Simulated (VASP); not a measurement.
Method: LDA (Ceperley-Alder, Perdew-Zunger), VASP's LDA PAW potentials (set 64) (plane waves; VASP).

The input files of a VASP run:

**POSCAR**
```
InP
1
    0.0000000000     2.8101108353     2.8101108353
    2.8101108353     0.0000000000     2.8101108353
    2.8101108353     2.8101108353     0.0000000000
In P
1 1
Direct
  0.0000000000   0.0000000000   0.0000000000
  0.2500000000   0.2500000000   0.2500000000
```

File KPOINTS:
```
Automatic mesh
0
Gamma
8 8 8
0 0 0
```

INCAR:
```
SYSTEM = InP
PREC = Accurate; ENCUT = 500; LREAL = .FALSE.
LASPH = .TRUE.
EDIFF = 1E-6; NELM = 100; ALGO = Normal
LMAXMIX = 4
ISMEAR = 0; SIGMA = 0.05
IBRION = 2; NSW = 40; ISIF = 3
EDIFFG = -0.02; PSTRESS = 200
LWAVE = .FALSE.; LCHARG = .FALSE.
```

POTCAR, in this order: In_d P (LDA.64 set). Program: vasp_std.

Output of the run:

OSZICAR:
```
       N       E                     dE             d eps       ncg     rms          rms(c)
DAV:   1     0.112188484781E+03    0.11219E+03   -0.83774E+03   759   0.156E+03
DAV:   2    -0.224416703619E+01   -0.11443E+03   -0.10994E+03   789   0.333E+02
DAV:   3    -0.983263661791E+01   -0.75885E+01   -0.75372E+01  1009   0.889E+01
DAV:   4    -0.100321767790E+02   -0.19954E+00   -0.19943E+00   857   0.156E+01
DAV:   5    -0.100416580912E+02   -0.94813E-02   -0.94809E-02  1166   0.304E+00    0.719E+00
DAV:   6    -0.959100073887E+01    0.45066E+00   -0.75811E-01  1128   0.180E+01    0.425E+00
DAV:   7    -0.953338882636E+01    0.57612E-01   -0.24095E-01   997   0.491E+00    0.131E+00
DAV:   8    -0.952795190253E+01    0.54369E-02   -0.22240E-02  1033   0.219E+00    0.638E-01
DAV:   9    -0.952753663071E+01    0.41527E-03   -0.16811E-03  1007   0.659E-01    0.255E-01
DAV:  10    -0.952756913440E+01   -0.32504E-04   -0.18737E-04  1191   0.162E-01    0.148E-01
DAV:  11    -0.952756902202E+01    0.11239E-06   -0.77759E-05  1141   0.175E-01    0.161E-01
DAV:  12    -0.952756421135E+01    0.48107E-05   -0.12774E-05   809   0.307E-02    0.269E-02
DAV:  13    -0.952756416078E+01    0.50568E-07   -0.12048E-06   612   0.800E-03
   1 F= -.39874367E+01 E0= -.39874367E+01  d E =-.398744E+01
       N       E                     dE             d eps       ncg     rms          rms(c)
DAV:   1    -0.166137391237E+02   -0.70862E+01   -0.14874E+02   954   0.248E+02    0.262E+01
DAV:   2    -0.885696051359E+01    0.77568E+01   -0.21428E+01   914   0.186E+02    0.523E+00
DAV:   3    -0.827598821571E+01    0.58097E+00   -0.14607E+00   999   0.248E+01    0.546E+00
DAV:   4    -0.821792492767E+01    0.58063E-01   -0.19150E-01  1080   0.464E+00    0.329E+00
DAV:   5    -0.821071062559E+01    0.72143E-02   -0.19517E-02  1023   0.320E+00    0.826E-01
DAV:   6    -0.821126430711E+01   -0.55368E-03   -0.43251E-03  1188   0.979E-01    0.280E-01
DAV:   7    -0.821134299312E+01   -0.78686E-04   -0.45159E-04  1181   0.317E-01    0.120E-01
DAV:   8    -0.821133047005E+01    0.12523E-04   -0.64767E-05  1010   0.123E-01    0.491E-02
DAV:   9    -0.821133068231E+01   -0.21227E-06   -0.27342E-06   795   0.359E-02
   2 F= -.37180363E+01 E0= -.37180363E+01  d E =0.269400E+00
       N       E                     dE             d eps       ncg     rms          rms(c)
DAV:   1    -0.121431151048E+02   -0.39318E+01   -0.81432E+01   969   0.264E+02    0.102E+01
DAV:   2    -0.975316594034E+01    0.23899E+01   -0.50510E+00   989   0.564E+01    0.432E+00
DAV:   3    -0.925951888040E+01    0.49365E+00   -0.16636E+00   982   0.328E+01    0.177E+00
DAV:   4    -0.925772098091E+01    0.17979E-02   -0.11820E-01   909   0.407E+00    0.107E+00
DAV:   5    -0.924838220616E+01    0.93388E-02   -0.68428E-03   890   0.930E-01    0.643E-01
DAV:   6    -0.924617190760E+01    0.22103E-02   -0.18082E-03  1087   0.547E-01    0.226E-01
DAV:   7    -0.924611090417E+01    0.61003E-04   -0.52967E-04   984   0.400E-01    0.659E-02
DAV:   8    -0.924609509536E+01    0.15809E-04   -0.66217E-05   934   0.211E-01    0.220E-02
DAV:   9    -0.924609542189E+01   -0.32653E-06   -0.34103E-06   759   0.261E-02
   3 F= -.40955940E+01 E0= -.40955940E+01  d E =-.108157E+00
       N       E                     dE             d eps       ncg     rms          rms(c)
DAV:   1    -0.923341723824E+01    0.12678E-01   -0.30315E-02   964   0.435E+00    0.260E-01
DAV:   2    -0.923230911239E+01    0.11081E-02   -0.23469E-03   984   0.145E+00    0.807E-02
DAV:   3    -0.923213553489E+01    0.17358E-03   -0.48138E-04   992   0.600E-01    0.575E-02
DAV:   4    -0.923213395505E+01    0.15798E-05   -0.29214E-05   799   0.585E-02    0.420E-02
DAV:   5    -0.923212945780E+01    0.44973E-05   -0.31242E-06   874   0.233E-02    0.169E-02
DAV:   6    -0.923212902855E+01    0.42925E-06   -0.45921E-07   432   0.106E-02
   4 F= -.40957751E+01 E0= -.40957751E+01  d E =-.108338E+00
```

**OUTCAR**
```
------------------------ aborting loop because EDIFF is reached ----------------------------------------
  FORCE on cell =-STRESS in cart. coord.  units (eV):
  Direction    XX          YY          ZZ          XY          YZ          ZX
  --------------------------------------------------------------------------------------
  Total        5.1260138      5.1260138      5.1260138      0.0000000      0.0000000      0.0000000
  in kB      199.5973761    199.5973761    199.5973761      0.0000000      0.0000000      0.0000000
  external PRESSURE =      -0.4026239 kB  Pullay stress =     200.0000000 kB
  volume of cell :       41.15
      direct lattice vectors                 reciprocal lattice vectors
     0.000000000  2.740113233  2.740113233    -0.182474211  0.182474211  0.182474211
     2.740113233 -0.000000000  2.740113233     0.182474211 -0.182474211  0.182474211
     2.740113233  2.740113233 -0.000000000     0.182474211  0.182474211 -0.182474211
  FREE ENERGIE OF THE ION-ELECTRON SYSTEM (eV)
  ---------------------------------------------------
  free  energy   TOTEN  =        -9.2321290285 eV

  energy  without entropy=       -9.2321290285  energy(sigma->0) =       -9.23212903
  enthalpy is  TOTEN    =        -4.0957751339 eV   P V=        5.1363538946

 reached required accuracy - stopping structural energy minimisation
```
(Selected blocks of OUTCAR.)

### CONTCAR
```
InP
   1.00000000000000
     0.0000000000000000    2.7401132326667215    2.7401132326667215
     2.7401132326667215   -0.0000000000000000    2.7401132326667215
     2.7401132326667215    2.7401132326667215   -0.0000000000000000
  In              P
     1     1
Direct
     0.0000000000000000    1.0000000000000000    0.0000000000000000
     0.2500000000000000    0.2500000000000000    0.2500000000000000
```

OUTCAR:
```
 val. band max:        7.5284890456   @ k =   0.0000   0.0000   0.0000

 cond. band min:       8.7296257706   @ k =   0.5000   0.5000   0.0000


 Fermi energy:         7.8120783948

 k-point     1 :       0.0000    0.0000    0.0000
  band No.  band energies     occupation
      1      -7.2908      2.00000
      2      -7.2908      2.00000
      3      -7.2908      2.00000
      4      -7.0045      2.00000
      5      -7.0045      2.00000
      6      -5.6202      2.00000
      7       7.5285      2.00000
      8       7.5285      2.00000
      9       7.5285      2.00000
     10       9.0882      0.00000
     11      11.3919      0.00000
     12      11.3919      0.00000
     13      11.3919      0.00000

 k-point     2 :       0.1250    0.0000    0.0000
  band No.  band energies     occupation
      1      -7.3377      2.00000
      2      -7.2763      2.00000
      3      -7.2763      2.00000
      4      -7.0047      2.00000
      5      -7.0047      2.00000
      6      -5.3700      2.00000
      7       5.8796      2.00000
      8       7.2564      2.00000
      9       7.2564      2.00000
     10       9.7761      0.00000
     11      11.7580      0.00000
     12      11.7580      0.00000
     13      11.7872      0.00000

 k-point     3 :       0.2500    0.0000    0.0000
  band No.  band energies     occupation
      1      -7.4318      2.00000
      2      -7.2459      2.00000
      3      -7.2459      2.00000
      4      -7.0001      2.00000
      5      -7.0001      2.00000
      6      -4.6789      2.00000
      7       3.5265      2.00000
      8       6.7415      2.00000
      9       6.7415      2.00000
     10       9.6680      0.00000
     11      12.2568      0.00000
     12      12.2568      0.00000
     13      13.2291      0.00000

 k-point     4 :       0.3750    0.0000    0.0000
  band No.  band energies     occupation
      1      -7.5105      2.00000
      2      -7.2238      2.00000
      3      -7.2238      2.00000
...
```

Energy and stress use the plane-wave basis of the starting cell. Unless said otherwise, spin-orbit coupling is left out, though it shifts the bands of the heavy elements here.

The compound is InP in the zinc blende structure. This run relaxes it under an external pressure of 20 GPa. Real InP turns to the rock-salt structure well below this pressure, so the cell and bands here are those of a metastable phase. Symmetry was kept, so distortions that lower it aren't found.
